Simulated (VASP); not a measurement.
Output of a VASP run:

OSZICAR:
```
       N       E                     dE             d eps       ncg     rms          rms(c)
DAV:   1     0.105405161944E+03    0.10541E+03   -0.81464E+03  1240   0.125E+03
DAV:   2    -0.747573494949E+01   -0.11288E+03   -0.11156E+03  1492   0.234E+02
DAV:   3    -0.137241798143E+02   -0.62484E+01   -0.61407E+01  1488   0.539E+01
DAV:   4    -0.138914013621E+02   -0.16722E+00   -0.16612E+00  1516   0.963E+00
DAV:   5    -0.139016854966E+02   -0.10284E-01   -0.89382E-02  1628   0.138E+00    0.137E+01
DAV:   6    -0.136283750586E+02    0.27331E+00   -0.37530E+00  1272   0.182E+01    0.943E+00
DAV:   7    -0.135287432292E+02    0.99632E-01   -0.94397E-01  1292   0.966E+00    0.378E+00
DAV:   8    -0.135097796354E+02    0.18964E-01   -0.75475E-02  1324   0.268E+00    0.112E+00
DAV:   9    -0.135062758473E+02    0.35038E-02   -0.23411E-02  1504   0.146E+00    0.443E-01
DAV:  10    -0.135064459152E+02   -0.17007E-03   -0.16331E-03  1416   0.349E-01    0.855E-02
DAV:  11    -0.135064358160E+02    0.10099E-04   -0.26332E-04  1520   0.139E-01    0.530E-02
DAV:  12    -0.135064366821E+02   -0.86603E-06   -0.15219E-05  1388   0.372E-02    0.383E-02
DAV:  13    -0.135064360111E+02    0.67093E-06   -0.64302E-06  1364   0.204E-02
   1 F= -.13506436E+02 E0= -.13506344E+02  d E =-.276789E-03
```

OUTCAR:
```
------------------------ aborting loop because EDIFF is reached ----------------------------------------
  FORCE on cell =-STRESS in cart. coord.  units (eV):
  Direction    XX          YY          ZZ          XY          YZ          ZX
  --------------------------------------------------------------------------------------
  Total        2.7490013      2.7490007      2.1280462     -0.0000000      0.0000000      0.0000000
  in kB       59.9893770     59.9893641     46.4387422     -0.0000000      0.0000000      0.0000000
  external PRESSURE =      55.4724944 kB  Pullay stress =       0.0000000 kB
  volume of cell :       73.42
      direct lattice vectors                 reciprocal lattice vectors
     2.015000000 -3.490082000  0.000000000     0.248138958 -0.143263110  0.000000000
     2.015000000  3.490082000  0.000000000     0.248138958  0.143263110  0.000000000
     0.000000000  0.000000000  5.220000000     0.000000000  0.000000000  0.191570881
  FREE ENERGIE OF THE ION-ELECTRON SYSTEM (eV)
  ---------------------------------------------------
  free  energy   TOTEN  =       -13.5064360111 eV

  energy  without entropy=      -13.5061592226  energy(sigma->0) =      -13.50634375
```
(Selected blocks of OUTCAR.)

### POSCAR
```
PtTe2
1
    2.0150000000    -3.4900820000     0.0000000000
    2.0150000000     3.4900820000     0.0000000000
    0.0000000000     0.0000000000     5.2200000000
Te Pt
2 1
Direct
  0.3333330000   0.6666670000   0.2540000000
  0.6666670000   0.3333330000   0.7460000000
  0.0000000000   0.0000000000   0.0000000000
```

### Question
Reconstruct the remaining input files.

### Answer
One answer among several that fit: the input of the run itself, PBE GGA, plane waves, VASP's PBE PAW potentials (set 64).

**INCAR**
```
GGA  =  PE
SIGMA  =  0.1   ! width (eV)
LMAXMIX  =  6   ! l cut-off of mixed one-centre charges
ALGO  =  Normal   ! blocked Davidson
ISMEAR  =  1   ! Methfessel-Paxton
LREAL  =  .FALSE.   ! projection in real space or not
ISIF  =  2
PREC  =  Accurate
EDIFF  =  1E-6   ! SCF stop (eV)
LCHARG  =  .FALSE.
LWAVE  =  .FALSE.
ENCUT  =  400
NELM  =  100
NBANDS  =  12
LASPH  =  .TRUE.
SYSTEM  =  PtTe2
```

File KPOINTS:
```
Automatic
0
Gamma
 8 8 6
0 0 0
```

POTCAR, in this order: Te Pt (PBE.64 set). Program: vasp_std.

The compound is PtTe2 in the 1T layered structure. The cell was not relaxed at this level. The run is one of a series of settings (NBANDS = 12 against the base run), some of them coarse on purpose. VASP warned that the highest band is occupied, so more bands are needed.
